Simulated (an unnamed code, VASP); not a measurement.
LiMnCl3 in VASP and in the unnamed code

File INCAR:

```
PREC = Accurate
ENCUT = 600
EDIFF = 1E-6
ISMEAR = 0
SIGMA = 0.1
LREAL = F
LASPH = T
NELM = 150
ALGO = Normal
ISIF = 3
LWAVE = F
LCHARG = F
ISPIN = 2
MAGMOM = 0 4 0 0 0
LORBIT = 11
LMAXMIX = 4
GGA = PE
IBRION = 2
NSW = 90
EDIFFG = -0.04
```

KPOINTS

```
Automatic mesh
0
Gamma
  4 4 4
```

POSCAR

```
LiMnCl3
1.0
    4.6038032000      0.0000000000      0.0000000000
    0.0000000000      4.6038032000      0.0000000000
    0.0000000000      0.0000000000      4.6038032000
Li Mn Cl
1 1 3
Direct
    0.5000000000      0.5000000000      0.5000000000
    0.0000000000      0.0000000000      0.0000000000
    0.5000000000      0.0000000000      0.0000000000
    0.0000000000      0.5000000000      0.0000000000
    0.0000000000      0.0000000000      0.5000000000
```

Input for the unnamed code:

```yaml
crystal:
  lattice:
    - [4.6038032, 0.0, 0.0]
    - [0.0, 4.6038032, 0.0]
    - [0.0, 0.0, 4.6038032]
  atoms:
    - { symbol: Li, position: [0.5, 0.5, 0.5] }
    - { symbol: Mn, position: [0.0, 0.0, 0.0], spin: 4.0 }
    - { symbol: Cl, position: [0.5, 0.0, 0.0] }
    - { symbol: Cl, position: [0.0, 0.5, 0.0] }
    - { symbol: Cl, position: [0.0, 0.0, 0.5] }
basis:
  ecutwfc: 420
kpoints:
  mp_grid: { grid: [4, 4, 4] }
hamiltonian:
  xc: pbe
scf:
  occupations: { method: gaussian, width: 0.1 }
  lower_state_search: "off"
output:
  forces: true
  stress: true
  eigenvalues: true
  populations: true
magnetization:
  spin_polarized: true
relax:
  adjacent_minimum: "off"
  f_tol: 0.04
  max_steps: 70
  cell: { stress_tol: 0.4 }
```

Alike in both runs: task relaxation of cell and atoms; functional PBE; k mesh 4 × 4 × 4; occupations gaussian, width 0.1 eV; collinear spin.

```csv
,VASP,unnamed code
version,VASP 6.6.1,unnamed code
potentials or method,"VASP PAW PBE potentials, release 64 (Li_sv, Mn_pv, Cl)","scalar-relativistic, plane waves, PAW"
plane-wave cutoff (eV),600,420
valence electrons in the cell,37,39
```

```csv
,VASP,unnamed code,unnamed code less VASP
"gap on the k mesh at the Fermi level, each at its own relaxed structure (eV)",0.91,0.90,-0.012
net moment per atom (μB),1.00,1.00,0.000
size of the moment on the site where the two differ most (μB),4.46,4.35,-0.112
relaxed volume (Å³/atom),24.88,24.83,-0.054
relaxed cell length with the largest relative difference (Å),4.992,4.989,-0.0036
energy change over the relaxation (meV/atom),-162,-162,-0.4
```

Site moments also hang on the region over which each program counts them. The two sets of potentials don't hold the same shells in valence.

Caveats: the cutoff is under 1.25 times the usual one of these potentials, so pressure, stress and relaxed cells hold a basis-set (Pulay) error (VASP); the volume moved by over 15 % (VASP); a cell with one magnetic atom can't hold antiferromagnetic order, which such compounds often take. As with any semilocal functional, this PBE gap is likely too small. A k mesh can miss the band edges.

Time and hardware:

- unnamed code: 21 s of wall time on 1 thread of an Intel Xeon Platinum 8488C (Sapphire Rapids), started by `dft run input.yaml --threads 1 --pin off --max-ram 2048MiB --backend cpu --events-out ev --progress --plain --runs-dir out`.

Each time is that of a single run on a host shared with other jobs, which can slow it. The unnamed code's time covers its whole relaxation, of 6 steps. The unnamed code was a development build.
